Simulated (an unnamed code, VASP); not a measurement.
# Na2GeSe3: VASP beside the unnamed code, part 2 of 2

Wanted: the spread between two codes on one cell, functional and k mesh. Of the first pair: The structure shown is the start of the unnamed-code relaxation below; VASP solves that cell, so the two are compared at the walk's first step.

VASP 6.6.1 and the unnamed code.

So far: The starting structure; the unnamed code: relaxation, PBE with D3(BJ).

## Step 3: VASP: single point, PBE with D3(BJ), start cell, pair 1

Level of this step: PBE with D3(BJ); plane waves and PAW (Ge_d, Na_pv, Se) (VASP).

The same cell, functional, mesh and smearing now go to VASP, with its own data sets.

Lines of VASP's logs that name or quote its potential files are left out.

File INCAR:

```
SYSTEM = Na2GeSe3
PREC = Accurate
ENCUT = 410
EDIFF = 1E-06
NELM = 120
ISMEAR = -1
SIGMA = 0.05
LREAL = .FALSE.
ALGO = Normal
GGA = PE
IVDW = 12
NBANDS = 136
LORBIT = 11
LWAVE = .FALSE.
LCHARG = .FALSE.
ISIF = 2
LASPH = .TRUE.
GGA_COMPAT = .FALSE.
EFERMI = MIDGAP
```

File POSCAR:

```
Na2GeSe3
1.0
    9.6008520000      0.0000000000      0.0000000000
    0.0000000000      9.6008520000      0.0000000000
    0.0000000000      0.0000000000      9.6008520000
Ge Na Se
5 10 15
Direct
    0.2165840073      0.5812069595      0.7848199306
    0.6227879567      0.6015199484      0.2508329469
    0.8992499832      0.7811959814      0.5618739879
    0.4963550110      0.2726810079      0.6222599828
    0.5668850015      0.8707779268      0.8658659669
    0.4177589656      0.2547580152      0.0972459528
    0.0843380358      0.4886529862      0.2971519611
    0.1730040209      0.0830800225      0.7650350198
    0.8490769361      0.2094749508      0.9599329310
    0.7172739461      0.1074859815      0.3088410279
    0.9067429641      0.8604849861      0.0506119665
    0.1330529832      0.1409560318      0.3227169839
    0.2762269432      0.8324610149      0.1150019811
    0.3618629888      0.9057470108      0.4925479530
    0.7938229857      0.5020959598      0.8977379299
    0.7623569242      0.8060199241      0.7450529391
    0.4182129878      0.6396189630      0.3434550392
    0.3320500097      0.3852139373      0.7476459381
    0.6933479445      0.3779209387      0.6468999835
    0.4076699651      0.2201709807      0.4183219364
    0.0972839702      0.5843009558      0.9798939719
    0.7196749830      0.4001969825      0.2074279449
    0.7838189777      0.7290719615      0.3675830020
    0.3628519636      0.7607330058      0.7922189614
    0.6102950030      0.0212239497      0.0411169759
    0.5957120264      0.6862020162      0.0354030038
    0.0642370073      0.6262390046      0.6143799529
    0.1093160274      0.0733759879      0.0455139815
    0.0078529489      0.9784679526      0.5292569868
    0.5146870299      0.0607970001      0.7153529708
```

File KPOINTS:

```
Automatic mesh
0
Gamma
1 1 1
0 0 0
```

PAW data sets: Ge_d, Na_pv and Se (PBE family, release 64).

On the command line:

```bash
$ mpirun -np 4 vasp_gam
```

Numbers of over 12 decimals in the logs are rounded to 6 here.

Output:

```text
[banner, memory and clock lines left out]
running    4 mpi-ranks, on    1 nodes
 distrk:  each k-point on    4 cores,    1 groups
 distr:  one band on    1 cores,    4 groups

 POSCAR found type information on POSCAR GeNaSe
 POSCAR found :  3 types and      30 ions
|                                                                             |
|               ----> ADVICE to this user running VASP <----                  |
|                                                                             |
|     You have a (more or less) 'large supercell' and for larger cells it     |
|     might be more efficient to use real-space projection operators.         |
|     Therefore, try LREAL= Auto in the INCAR file.                           |
|     Mind: For very accurate calculation, you might also keep the            |
|     reciprocal projection scheme (i.e. LREAL=.FALSE.).                      |
|                                                                             |

 LDA part: xc-table for (Slater+PW92), standard interpolation
 POSCAR, INCAR and KPOINTS ok, starting setup
 FFT: planning ... GRIDC
 FFT: planning ... GRID_SOFT
 FFT: planning ... GRID
 WAVECAR not read
 entering main loop
       N       E                     dE             d eps       ncg     rms          rms(c)
DAV:   1     0.345722378832E+04    0.34572E+04   -0.96477E+04   352   0.227E+03
DAV:   2     0.656762976734E+03   -0.28005E+04   -0.27195E+04   304   0.726E+02
DAV:   3    -0.241792952472E+02   -0.68094E+03   -0.65640E+03   328   0.249E+02
DAV:   4    -0.100357265864E+03   -0.76178E+02   -0.74798E+02   312   0.863E+01
DAV:   5    -0.103374923867E+03   -0.30177E+01   -0.29893E+01   312   0.181E+01    0.161E+01
DAV:   6    -0.986297626822E+02    0.47452E+01   -0.65825E+00   368   0.949E+00    0.101E+01
DAV:   7    -0.978586507722E+02    0.77111E+00   -0.64217E+00   304   0.557E+00    0.336E+00
DAV:   8    -0.978226778270E+02    0.35973E-01   -0.82545E-01   344   0.406E+00    0.129E+00
DAV:   9    -0.978241118504E+02   -0.14340E-02   -0.15389E-01   312   0.153E+00    0.463E-01
DAV:  10    -0.978302086172E+02   -0.60968E-02   -0.15066E-02   344   0.410E-01    0.303E-01
DAV:  11    -0.978354760647E+02   -0.52674E-02   -0.72430E-03   312   0.224E-01    0.901E-02
DAV:  12    -0.978361674376E+02   -0.69137E-03   -0.10763E-03   304   0.969E-02    0.595E-02
DAV:  13    -0.978365759938E+02   -0.40856E-03   -0.69890E-04   288   0.581E-02    0.270E-02
DAV:  14    -0.978366435068E+02   -0.67513E-04   -0.13226E-04   352   0.306E-02    0.197E-02
DAV:  15    -0.978366599597E+02   -0.16453E-04   -0.16754E-05   248   0.109E-02    0.101E-02
DAV:  16    -0.978366713508E+02   -0.11391E-04   -0.19110E-05   248   0.918E-03    0.423E-03
DAV:  17    -0.978366728183E+02   -0.14675E-05   -0.17059E-06   232   0.448E-03    0.312E-03
DAV:  18    -0.978366731065E+02   -0.28816E-06   -0.81169E-07   176   0.298E-03
   1 F= -.10490149E+03 E0= -.10489174E+03  d E =-.194904E-01
```

Hardware: 4 MPI ranks of Intel Xeon 6975P-C (Granite Rapids), shared host.

Parts of OUTCAR (step 3):

```text
ion  position               nearest neighbor table
   1  0.217  0.581  0.785-  21 2.20  18 2.21  24 2.22  27 2.24
   2  0.623  0.602  0.251-  22 2.19  17 2.19  26 2.24  23 2.27
   3  0.899  0.781  0.562-  29 2.18  16 2.21  23 2.23  27 2.23
   4  0.496  0.273  0.622-  19 2.16  20 2.19  30 2.23  18 2.26
   5  0.567  0.871  0.866-  25 2.26  16 2.29  24 2.34  30 2.38  26 2.42
   6  0.418  0.255  0.097-
   7  0.084  0.489  0.297-
   8  0.173  0.083  0.765-  28 2.76
   9  0.849  0.209  0.960-
  10  0.717  0.107  0.309-
  11  0.907  0.860  0.051-
  12  0.133  0.141  0.323-  28 2.75
  13  0.276  0.832  0.115-
  14  0.362  0.906  0.493-
  15  0.794  0.502  0.898-
  16  0.762  0.806  0.745-   3 2.21   5 2.29
  17  0.418  0.640  0.343-   2 2.19
  18  0.332  0.385  0.748-   1 2.21   4 2.26
  19  0.693  0.378  0.647-   4 2.16
  20  0.408  0.220  0.418-   4 2.19
  21  0.097  0.584  0.980-   1 2.20
  22  0.720  0.400  0.207-   2 2.19
  23  0.784  0.729  0.368-   3 2.23   2 2.27
  24  0.363  0.761  0.792-   1 2.22   5 2.34
  25  0.610  0.021  0.041-   5 2.26
  26  0.596  0.686  0.035-   2 2.24   5 2.42
  27  0.064  0.626  0.614-   3 2.23   1 2.24
  28  0.109  0.073  0.046-  12 2.75   8 2.76
  29  0.008  0.978  0.529-   3 2.18
  30  0.515  0.061  0.715-   4 2.23   5 2.38

  LATTYP: Found a simple cubic cell.
 ALAT       =     9.6008520000

 Subroutine GETGRP returns: Found  1 space group operations
 (whereof  1 operations were pure point group operations)

The static configuration has the point symmetry C_1 .

 Found      1 irreducible k-points:

   k-points           NKPTS =      1   k-points in BZ     NKDIM =      1   number of bands    NBANDS=    136

   dimension x,y,z NGX =    64 NGY =   64 NGZ =   64
   dimension x,y,z NGXF=   128 NGYF=  128 NGZF=  128

   ENCUT  =  410.0 eV  30.13 Ry    5.49 a.u.  15.85 15.85 15.85*2*pi/ulx,y,z

   NELECT =     230.0000    total number of electrons

 k-points in reciprocal lattice and weights: Automatic mesh
   0.00000000  0.00000000  0.00000000       1.000

 average (electrostatic) potential at core
       1 -78.7562       2 -78.4346       3 -78.8499       4 -78.4394       5 -78.7219
       6 -48.7204       7 -49.7885       8 -48.2192       9 -48.9377      10 -48.9003
      11 -48.3441      12 -48.6434      13 -48.4005      14 -48.3930      15 -48.2380
      16 -56.6145      17 -55.7801      18 -56.7071      19 -55.7324      20 -56.1724
      21 -56.0885      22 -56.1560      23 -56.8420      24 -56.6866      25 -55.9998
      26 -56.3349      27 -57.0245      28 -55.2554      29 -56.1738      30 -56.3327

 E-fermi :   1.2954

 k-point     1 :       0.0000    0.0000    0.0000
  band No.  band energies     occupation
    ...
    111       0.6246      2.00000
    112       0.7230      1.99998
    113       0.8444      1.99976
    114       0.9536      1.99785
    115       1.0954      1.96399
    116       1.4920      0.03842
    117       2.5689      0.00000
    118       2.7037      0.00000
    119       3.0429      0.00000
    120       3.5549      0.00000
    ...

 Edisp (eV)   -7.06482

  Total      20.76043    33.77775    30.25393     1.15017    -2.78380    -3.52670
  in kB      37.58527    61.15218    54.77257     2.08230    -5.03987    -6.38483
  external pressure =       51.17 kB  Pullay stress =        0.00 kB

  energy-cutoff  :      410.00
  volume of cell :      884.97
      direct lattice vectors                 reciprocal lattice vectors
     9.600852000  0.000000000  0.000000000     0.104157423  0.000000000  0.000000000
     0.000000000  9.600852000  0.000000000     0.000000000  0.104157423  0.000000000
     0.000000000  0.000000000  9.600852000     0.000000000  0.000000000  0.104157423

 POSITION                                       TOTAL-FORCE (eV/Angst)
 -----------------------------------------------------------------------------------
      2.07939      5.58008      7.53494         0.274419     -0.127560      0.808664
      5.97929      5.77510      2.40821        -0.716307     -0.085521      0.554739
      8.63357      7.50015      5.39447        -0.487924      0.413355     -0.125485
      4.76543      2.61797      5.97423         0.544293      0.856015     -0.260927
      5.44258      8.36021      8.31305        -0.182499      0.208726      0.659547
      4.01084      2.44589      0.93364         0.075520      0.075905     -0.213864
      0.80972      4.69148      2.85291         0.009391      0.447070     -0.059929
      1.66099      0.79764      7.34499         0.292054     -0.027630     -0.026674
      8.15186      2.01114      9.21617        -0.085528     -0.347269     -0.035545
      6.88644      1.03196      2.96514        -0.172156     -0.028030      0.446011
      8.70551      8.26139      0.48592        -0.201815     -0.273163     -0.105915
      1.27742      1.35330      3.09836        -0.038752     -0.229999      0.039694
      2.65201      7.99233      1.10412         0.271350     -0.276071     -0.288301
      3.47419      8.69594      4.72888         0.150234     -0.158207      0.252875
      7.62138      4.82055      8.61905        -0.128289      0.682540     -0.034432
      7.31928      7.73848      7.15314         0.464302     -0.841075      2.285834
      4.01520      6.14089      3.29746        -2.589756      0.212200      1.324835
      3.18796      3.69838      7.17804        -1.439640     -1.727761      1.741757
      6.65673      3.62836      6.21079         2.449046      1.190813     -0.022168
      3.91398      2.11383      4.01625        -1.015716     -0.787531     -2.746442
      0.93401      5.60979      9.40782        -1.609490     -0.330768      2.432614
      6.90949      3.84223      1.99148         1.292454     -2.714839     -0.712463
      7.52533      6.99971      3.52911         1.343189      1.409156     -1.422157
      3.48369      7.30369      7.60598        -0.095487      2.568704     -0.999629
      5.85935      0.20377      0.39476         0.577375      1.823317      1.780773
      5.71934      6.58812      0.33990         0.146746     -1.220209     -1.769990
      0.61673      6.01243      5.89857         0.205879     -2.169095     -2.241531
      1.04953      0.70447      0.43697        -0.022613      0.338211      0.358242
      0.07540      9.39413      5.08132         1.333738      2.548589     -0.730360
      4.94143      0.58370      6.86800        -0.644020     -1.429874     -0.889774
 -----------------------------------------------------------------------------------
    total drift:                                0.006020      0.003715      0.004136

  FREE ENERGIE OF THE ION-ELECTRON SYSTEM (eV)
  ---------------------------------------------------
  free  energy   TOTEN  =      -104.9014889929 eV

  energy  without entropy=     -104.8819986153  energy(sigma->0) =     -104.89174380

 total charge
# of ion       s       p       d       tot
------------------------------------------
    1        1.119   1.296  10.209  12.624
    2        1.106   1.309  10.209  12.624
    3        1.118   1.296  10.216  12.630
    4        1.102   1.321  10.219  12.642
    5        1.122   1.161  10.193  12.476
    6        0.036   5.965   0.000   6.001
    7        0.023   5.959   0.000   5.982
    8        0.051   5.976   0.000   6.026
    9        0.050   5.969   0.000   6.019
   10        0.039   5.967   0.000   6.005
   11        0.047   5.973   0.000   6.020
   12        0.071   5.984   0.000   6.054
   13        0.046   5.971   0.000   6.016
   14        0.046   5.972   0.000   6.018
   15        0.054   5.978   0.000   6.032
   16        1.455   2.486   0.040   3.981
   17        1.450   2.434   0.025   3.910
   18        1.456   2.484   0.040   3.981
   19        1.458   2.423   0.027   3.909
   20        1.446   2.456   0.024   3.926
   21        1.444   2.455   0.023   3.922
   22        1.446   2.448   0.025   3.919
   23        1.456   2.472   0.040   3.968
   24        1.465   2.450   0.043   3.958
   25        1.451   2.447   0.025   3.923
   26        1.470   2.445   0.040   3.955
   27        1.454   2.486   0.041   3.981
   28        1.427   2.433   0.001   3.862
   29        1.445   2.471   0.023   3.940
   30        1.463   2.463   0.039   3.965
--------------------------------------------------
tot         27.815 102.949  51.504 182.269
```

The run ends at a pressure of 5.12 GPa, with forces up to 3.1 eV/Å.

## Step 4: Side by side

Known differences besides the potentials themselves: the data sets hold 400 valence electrons in the unnamed code (on its PAW soft_1 files) and 230 in VASP; the cutoff is 420 eV in the unnamed code and 410 eV in VASP. Total energies have different zeros and are not compared.

Forces on 7 of the 30 atoms, those with the largest forces and the largest differences (eV/Å; atoms numbered as in POSCAR):

| atom | unnamed code x, y, z | VASP x, y, z |
| --- | --- | --- |
| Se17 | -2.581, 0.212, 1.320 | -2.590, 0.212, 1.325 |
| Se18 | -1.435, -1.728, 1.738 | -1.440, -1.728, 1.742 |
| Se20 | -1.013, -0.788, -2.736 | -1.016, -0.788, -2.746 |
| Se21 | -1.604, -0.330, 2.423 | -1.609, -0.331, 2.433 |
| Se22 | 1.289, -2.705, -0.711 | 1.292, -2.715, -0.712 |
| Se27 | 0.205, -2.163, -2.235 | 0.206, -2.169, -2.242 |
| Se29 | 1.330, 2.541, -0.729 | 1.334, 2.549, -0.730 |

The forces differ by 3.5 meV/Å r.m.s., which is 0.3 % of the r.m.s. force of 1.105 eV/Å (both taken over all components).

## Step 5: unnamed code: relaxation, PBE with D3(BJ)

This run makes the geometry at which the two programs are then compared. The cell compared in this pair holds 793.07 Å³, against 884.97 Å³ for the pair before.

The structure compared here is the end of the unnamed-code relaxation.

This is the run of step 2 again, met here at its other cell.

## Step 6: VASP: single point, PBE with D3(BJ), relaxed cell, pair 2

The same cell, functional, mesh and smearing now go to VASP, with its own data sets.

Changes to INCAR since step 3:

```diff
@@ -2,3 +2,3 @@
 PREC = Accurate
-ENCUT = 410
+ENCUT = 500
 EDIFF = 1E-06
```

File POSCAR:

```
Na2GeSe3
1.0
    9.4860347623      0.6318061458     -0.3796633931
    0.6318061458     10.0618690326     -1.1278525475
   -0.3796633931     -1.1278525475      8.4803541514
Ge Na Se
5 10 15
Direct
    0.2586238728      0.5958019745      0.8394666605
    0.6644361707      0.6034322100      0.2545800039
    0.9468983314      0.7765223111      0.6041771834
    0.4593931391      0.2434557469      0.5771088982
    0.5655884512      0.8976691132      0.7879725098
    0.5162970128      0.3332670152      0.2427003429
    0.0917134481      0.4335444733      0.1595891626
    0.2664253823      0.1223413379      0.8495638077
    0.8286691118      0.1525052987      0.8449015142
    0.6387351295      0.9888650918      0.3168742027
    0.9204619939      0.9155172646      0.0853624782
    0.9474532147      0.2857663296      0.3949936898
    0.3020632159      0.9281598780      0.1332630557
    0.2600122633      0.7517688590      0.4288041298
    0.6679165775      0.5008365138      0.8069084019
    0.7892187338      0.7534360605      0.7988904453
    0.5268960881      0.5948236694      0.4608833820
    0.4031547507      0.3827114463      0.8648746725
    0.7105549133      0.2374176704      0.5564895436
    0.2731010335      0.2197466728      0.3476180266
    0.1325357982      0.6795115779      0.0750100188
    0.7909511268      0.3970577112      0.1277794646
    0.8503994722      0.7541697787      0.3338393127
    0.3410522228      0.7983924644      0.7837633072
    0.5940017405      0.0861956614      0.0036620901
    0.5663908768      0.7392939512      0.0749387505
    0.1042977503      0.5633825630      0.5834229818
    0.0783111096      0.1380803046      0.0913231588
    0.0472391844      0.9774179638      0.6269095581
    0.4515988840      0.9910420867      0.5663302460
```

KPOINTS is that of step 3.

On the command line:

```bash
$ mpirun -np 4 vasp_gam
```

Output:

```text
[banner, memory and clock lines left out]
running    4 mpi-ranks, on    1 nodes
[...]
[... a notice as in an earlier step ...]

 LDA part: xc-table for (Slater+PW92), standard interpolation
 POSCAR, INCAR and KPOINTS ok, starting setup
[...]
entering main loop
       N       E                     dE             d eps       ncg     rms          rms(c)
DAV:   1     0.370734384549E+04    0.37073E+04   -0.10483E+05   376   0.270E+03
DAV:   2     0.813148291181E+03   -0.28942E+04   -0.27960E+04   280   0.915E+02
DAV:   3     0.132730959478E+01   -0.81182E+03   -0.77984E+03   304   0.284E+02
DAV:   4    -0.105451909200E+03   -0.10678E+03   -0.10474E+03   312   0.104E+02
[...]
DAV:  16    -0.106962503376E+03   -0.71317E-05   -0.58518E-06   240   0.705E-03    0.270E-03
DAV:  17    -0.106962504920E+03   -0.15442E-05   -0.16814E-06   232   0.381E-03    0.169E-03
DAV:  18    -0.106962505117E+03   -0.19766E-06   -0.39647E-07   176   0.244E-03
   1 F= -.11490614E+03 E0= -.11490599E+03  d E =-.304269E-03
```

Parts of OUTCAR (step 6):

```text
 Edisp (eV)   -7.94363

  Total       0.25269     0.36222     0.21831     0.15463    -0.06805    -0.05017
  in kB       0.51049     0.73176     0.44104     0.31238    -0.13748    -0.10136
  external pressure =        0.56 kB  Pullay stress =        0.00 kB

 POSITION                                       TOTAL-FORCE (eV/Angst)
 -----------------------------------------------------------------------------------
      2.51103      5.21149      6.34881         0.004215      0.003910      0.004814
      6.58746      6.20432      1.22608         0.000811     -0.032462      0.005762
      9.24354      7.73010      3.88833        -0.006751      0.018905     -0.004606
      4.29253      2.08897      4.44509        -0.016300     -0.005204     -0.009731
      5.63318      8.50085      5.45511        -0.020366      0.000250      0.002435
      5.01603      3.40576      1.48629         0.001135      0.000169     -0.007640
      1.08332      4.24022      0.82958        -0.005663      0.000647      0.004581
      2.28207      0.44113      6.96547         0.006567     -0.000000      0.001008
      7.63636      1.10512      6.67845         0.002631      0.006903      0.001655
      6.56353      9.99600      1.32941         0.012348     -0.002004      0.004345
      9.27755      9.69709     -0.65813        -0.000152     -0.003015      0.002519
      9.01816      3.02846      2.66767         0.004623      0.000037     -0.003093
      3.40120      9.37957     -0.03139         0.001224     -0.002985      0.004984
      2.77866      7.24485      2.68981        -0.007482     -0.001778     -0.006036
[...]
-----------------------------------------------------------------------------------
    total drift:                                0.005130     -0.002280     -0.000196

  FREE ENERGIE OF THE ION-ELECTRON SYSTEM (eV)
  ---------------------------------------------------
  free  energy   TOTEN  =      -114.9061392739 eV

  energy  without entropy=     -114.9058350052  energy(sigma->0) =     -114.90598714

[... 1 part as in an earlier step ...]

[... 2 further parts left out ...]
[key lines of the parts left out:]
E-fermi :   2.1151
```

The run ends at a pressure of 0.06 GPa, with forces up to 0.033 eV/Å.

## Step 7: Differences

What differs besides the data sets and the points named for the pairs above, as far as they apply: the data sets hold 400 valence electrons in the unnamed code (on its PAW soft_1 files) and 230 in VASP; the cutoff is 420 eV in the unnamed code and 500 eV in VASP; the unnamed code's pressure holds a Pulay correction, VASP's none. Total energies have different zeros and are not compared.

Both answers:

| quantity | unnamed code | VASP | difference |
| --- | --- | --- | --- |
| pressure (GPa) | 0.03 | 0.06 | -0.03 |
| gap on the k mesh (eV) | 0.882 | 0.880 | +0.002 |

The largest component of a force difference here is 11 meV/Å. A gap on the mesh is an upper bound, since the band edges may lie between its points.

## Step 8: What came out

```yaml
r_m_s_force_difference_single_point_pbe_with_d3_bj_start_cell_pair_1: 0.32 % of the r.m.s. force
difference_in_gap_on_the_k_mesh_single_point_pbe_with_d3_bj_relaxed_cell_pair_2: 0.0020 eV
```

**Reading.** The r.m.s. force difference is 0.32 % of the r.m.s. force (single point, PBE with D3(BJ), start cell, pair 1), within the 3 % picked in this series as the mark of a large difference. The data sets hold unlike numbers of valence electrons (400 in the unnamed code and 230 in VASP), so part of the differences may come from the potentials. Such differences can come from data sets, numerical settings and the points named under the comparisons, not from the functional's error against experiment.

[Lines on the potential files, build, host, timing and source positions are cut from VASP's logs without a mark.]

[Logs are printed without paths, hosts, clocks, repeated set-up lines and the standing remarks that a program may print on its own settings, such as how far it seeks lower states.]

[Hosts, paths, dates, database ids (printed as entryN), source tags and the programs' standing remarks are cut or masked in the printed files.]

[VASP runs that did not converge can be left out without a line of their own.]
